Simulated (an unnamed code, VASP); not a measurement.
# Si7Ge17 (generalised stacking fault on (111) (glide set) of a Ge-Si solid solution) in two plane-wave programs, part 2 of 2

Aim: how closely do two programs agree when they are given the same cell, functional and k mesh? The cell is taken from a series of runs on this material, whose earlier steps may have relaxed, scaled, displaced or heated it; both programs get it as it stands.

VASP 6.6.1 and the unnamed code.

So far: The starting structure; the unnamed code: single point, RPBE.

**3. VASP: single point, RPBE**

Level of this step: RPBE; plane waves and PAW (Ge_d, Si) (VASP).

The same cell, functional, mesh and smearing now go to VASP, with its own data sets.

Lines of VASP's logs that name or quote its potential files are left out.

File INCAR:

```
SYSTEM = Si7Ge17
PREC = Accurate
ENCUT = 500
EDIFF = 1E-06
NELM = 120
ISMEAR = -1
SIGMA = 0.05
LREAL = Auto
ALGO = Normal
GGA = RP
NBANDS = 464
LORBIT = 11
LWAVE = .FALSE.
LCHARG = .FALSE.
ISIF = 2
LASPH = .TRUE.
GGA_COMPAT = .FALSE.
EFERMI = MIDGAP
KPAR = 8
```

File POSCAR:

```
Si7Ge17
1.0
    6.8486500000      0.0000000000      0.0000000000
    0.0000000000     11.8622100000      0.0000000000
    0.0000000000      0.0000000000     19.5709100000
Ge Si
51 21
Direct
    0.4985100000      0.1676200000      0.0209000000
    0.4982700000      0.1667700000      0.1449900000
    0.8325000000      0.1668300000      0.1854600000
    0.9998200000      0.9989900000      0.1437300000
    0.3309600000      0.0008700000      0.3104200000
    0.6664400000      0.0008500000      0.3505200000
    0.8322200000      0.5002100000      0.1862700000
    0.8320000000      0.4997600000      0.3085700000
    0.9992100000      0.3344900000      0.1451600000
    0.3331600000      0.3322400000      0.1860000000
    0.6665200000      0.3336500000      0.3501700000
    0.1644100000      0.1662300000      0.3506600000
    0.1651500000      0.1671300000      0.4749800000
    0.8330600000      0.1658500000      0.6801400000
    0.9991700000      0.0005400000      0.5157300000
    0.9971900000      0.0006000000      0.6396800000
    0.3344000000      0.9995400000      0.8044900000
    0.6663100000      0.0019400000      0.8456800000
    0.4997800000      0.8327800000      0.0208000000
    0.8328100000      0.8328300000      0.1860100000
    0.8353000000      0.8321600000      0.3085400000
    0.0034400000      0.6663500000      0.0211200000
    0.0004400000      0.6677200000      0.1441600000
    0.3325100000      0.6677000000      0.1858600000
    0.3347900000      0.6677400000      0.3095600000
    0.6665300000      0.6658600000      0.3507200000
    0.6690200000      0.6672700000      0.4747500000
    0.1638700000      0.5018500000      0.3502500000
    0.1638300000      0.4994700000      0.4745500000
    0.5021300000      0.5001100000      0.5161500000
    0.4968200000      0.5003400000      0.6385900000
    0.8339000000      0.4992900000      0.6811600000
    0.8327400000      0.5013400000      0.8038500000
    0.3331900000      0.3345700000      0.6798400000
    0.3308900000      0.3332900000      0.8046800000
    0.6674000000      0.3333400000      0.8455700000
    0.6655200000      0.3334000000      0.9694700000
    0.1664500000      0.1674300000      0.8461000000
    0.1684500000      0.1666900000      0.9689900000
    0.1653100000      0.8327600000      0.3493900000
    0.1651200000      0.8332200000      0.4745200000
    0.4981000000      0.8328700000      0.5149400000
    0.4980000000      0.8340500000      0.6395900000
    0.8347700000      0.8347300000      0.6802900000
    0.8338800000      0.8329900000      0.8049700000
    0.9987600000      0.6663700000      0.5150500000
    0.9998200000      0.6677400000      0.6396900000
    0.3330200000      0.6659600000      0.6802500000
    0.3340400000      0.6668900000      0.8043500000
    0.6666700000      0.6660700000      0.8457200000
    0.1674100000      0.8336800000      0.8452200000
    0.8316100000      0.1664500000      0.3086200000
    0.0007700000      0.0002100000      0.0209500000
    0.3310100000      0.9999000000      0.1851100000
    0.6658100000      0.0002200000      0.4744500000
    0.5002700000      0.5002100000      0.0206700000
    0.5027100000      0.4997100000      0.1440100000
    0.0003200000      0.3347000000      0.0208400000
    0.3323800000      0.3325600000      0.3095700000
    0.6653800000      0.3338800000      0.4741600000
    0.4997900000      0.1674000000      0.5156900000
    0.5029000000      0.1672700000      0.6398600000
    0.8334600000      0.1651800000      0.8039400000
    0.3315200000      0.9997300000      0.6808700000
    0.6670200000      0.9988300000      0.9689200000
    0.5013100000      0.8325400000      0.1446400000
    0.0002900000      0.3333400000      0.5163200000
    0.0002600000      0.3332200000      0.6392800000
    0.6674300000      0.6656700000      0.9691100000
    0.1654600000      0.4992000000      0.8467000000
    0.1686200000      0.5009900000      0.9697300000
    0.1658900000      0.8337400000      0.9690000000
```

File KPOINTS:

```
Automatic mesh
0
Gamma
5 3 2
0 0 0
```

PAW data sets: Ge_d and Si (PBE family, release 64).

Started as:

```
mpirun -np 8 vasp_std
```

Numbers of over 12 decimals in the logs are rounded to 6 here.

Output:

```text
[banner, memory and clock lines left out]
running    8 mpi-ranks, on    1 nodes
[...]
|                                                                             |
|           W    W    AA    RRRRR   N    N  II  N    N   GGGG   !!!           |
|           W    W   A  A   R    R  NN   N  II  NN   N  G    G  !!!           |
|           W    W  A    A  R    R  N N  N  II  N N  N  G       !!!           |
|           W WW W  AAAAAA  RRRRR   N  N N  II  N  N N  G  GGG   !            |
|           WW  WW  A    A  R   R   N   NN  II  N   NN  G    G                |
|           W    W  A    A  R    R  N    N  II  N    N   GGGG   !!!           |
|                                                                             |
|     For optimal performance we recommend to set                             |
|       NCORE = 2 up to number-of-cores-per-socket                            |
|     NCORE specifies how many cores store one orbital (NPAR=cpu/NCORE).      |
|     This setting can greatly improve the performance of VASP for DFT.       |
[...]
|                                                                             |
|     You enforced a specific xc type in the INCAR file but a different       |
|     [... a line on the potential file left out ...]
|     I HOPE YOU KNOW WHAT YOU ARE DOING!                                     |
|                                                                             |

 LDA part: xc-table for (Slater+PW92), standard interpolation
 POSCAR, INCAR and KPOINTS ok, starting setup
[...]
entering main loop
       N       E                     dE             d eps       ncg     rms          rms(c)
DAV:   1     0.148383985785E+05    0.14838E+05   -0.28433E+05 15480   0.416E+03
DAV:   2     0.306855166112E+04   -0.11770E+05   -0.11450E+05 14848   0.105E+03
DAV:   3     0.223282637958E+03   -0.28453E+04   -0.27103E+04 15064   0.296E+02
DAV:   4    -0.282031511587E+03   -0.50531E+03   -0.47283E+03 17064   0.119E+02
[...]
DAV:  15    -0.317550248849E+03   -0.26266E-04   -0.66090E-05 17416   0.765E-02    0.487E-03
DAV:  16    -0.317550259220E+03   -0.10371E-04   -0.82763E-05 16496   0.380E-02    0.390E-03
DAV:  17    -0.317550259489E+03   -0.26889E-06   -0.54887E-06 12664   0.170E-02
   1 F= -.31755026E+03 E0= -.31754883E+03  d E =-.286334E-02
```

From OUTCAR (step 3):

```text
 POSITION                                       TOTAL-FORCE (eV/Angst)
 -----------------------------------------------------------------------------------
      3.41412      1.98834      0.40903         0.384322     -0.526832     -1.384603
      3.41248      1.97826      2.83759        -0.172465     -0.538848     -0.068457
      5.70150      1.97897      3.62962         0.066932     -0.081790      0.347065
      6.84742     11.85023      2.81293         0.329636      0.104308     -0.251158
      2.26663      0.01032      6.07520         0.139135     -0.142388     -0.811545
      4.56421      0.01008      6.86000         0.259718      0.173730      0.295551
      5.69958      5.93360      3.64547        -0.315658      0.167204     -0.478811
      5.69808      5.92826      6.03900        -0.028082      0.044919      0.204451
      6.84324      3.96779      2.84091         0.046798     -0.095548     -0.703180
      2.28170      3.94110      3.64019         0.227028      0.661345      0.291391
      4.56476      3.95783      6.85315        -0.292942     -0.501040      0.225349
      1.12599      1.97186      6.86274        -0.307199      0.576701     -0.209663
      1.13105      1.98253      9.29579         0.318822      0.400887      0.221041
      5.70534      1.96735     13.31096        -0.146735      0.634847      0.335293
[...]
-----------------------------------------------------------------------------------
    total drift:                               -0.013858      0.003075      0.002273

  FREE ENERGIE OF THE ION-ELECTRON SYSTEM (eV)
  ---------------------------------------------------
  free  energy   TOTEN  =      -317.5502594887 eV

  energy  without entropy=     -317.5473961479  energy(sigma->0) =     -317.54882782
```

The gap is read on the k-mesh alone, so it is an upper bound where the band edges lie off the mesh. The PAW data sets were made with PBE, which is usual practice but a small mismatch for other functionals.

**4. Comparison**

Known differences besides the potentials themselves: the cutoff is 420 eV in the unnamed code and 500 eV in VASP (PREC = Accurate, projectors in real space); the unnamed code makes its cores anew for this functional, VASP keeps those of its PBE data sets. Total energies have different zeros and are not compared.

The two programs side by side:

| quantity | unnamed code | VASP | difference |
| --- | --- | --- | --- |
| pressure (GPa) | 3.99 | 3.73 | +0.25 |
| gap on the k mesh (eV) | 0.328 | 0.333 | -0.005 |

Forces on 10 of the 72 atoms, those with the largest forces and the largest differences (eV/Å; atoms numbered as in POSCAR):

| atom | unnamed code x, y, z | VASP x, y, z |
| --- | --- | --- |
| Ge4 | 0.322, 0.105, -0.244 | 0.330, 0.104, -0.251 |
| Ge6 | 0.256, 0.166, 0.291 | 0.260, 0.174, 0.296 |
| Ge22 | -0.196, 0.088, -1.938 | -0.195, 0.087, -1.946 |
| Ge34 | -0.266, -0.603, -0.087 | -0.269, -0.608, -0.093 |
| Ge37 | 0.308, 0.365, 1.557 | 0.310, 0.369, 1.563 |
| Ge39 | -0.578, 0.082, 1.783 | -0.581, 0.081, 1.788 |
| Si53 | -0.239, -0.328, -1.864 | -0.239, -0.329, -1.865 |
| Si65 | 0.346, 0.196, 1.656 | 0.345, 0.195, 1.656 |
| Si69 | -0.114, -0.255, 1.592 | -0.117, -0.256, 1.594 |
| Si72 | -0.113, 0.308, 1.524 | -0.118, 0.309, 1.529 |

The forces differ by 3.3 meV/Å r.m.s., which is 0.7 % of the r.m.s. force of 0.473 eV/Å (both taken over all components). A gap on the mesh is an upper bound, since the band edges may lie between its points.

**5. Outcome**

```json
{"r.m.s. force difference (single point, RPBE)": "0.70 % of the r.m.s. force"}
```

The r.m.s. force difference is 0.70 % of the r.m.s. force (single point, RPBE), within the 3 % picked in this series as the mark of a large difference. How closely two codes agree says nothing of how well the functional describes the real material.

[Lines on the potential files, build, host, timing and source positions are cut from VASP's logs without a mark.]

[Logs are printed without paths, hosts, clocks, repeated set-up lines and the standing remarks that a program may print on its own settings, such as how far it seeks lower states.]

[Hosts, paths, dates, database ids (printed as entryN), source tags and the programs' standing remarks are cut or masked in the printed files.]

[VASP runs that did not converge can be left out without a line of their own.]
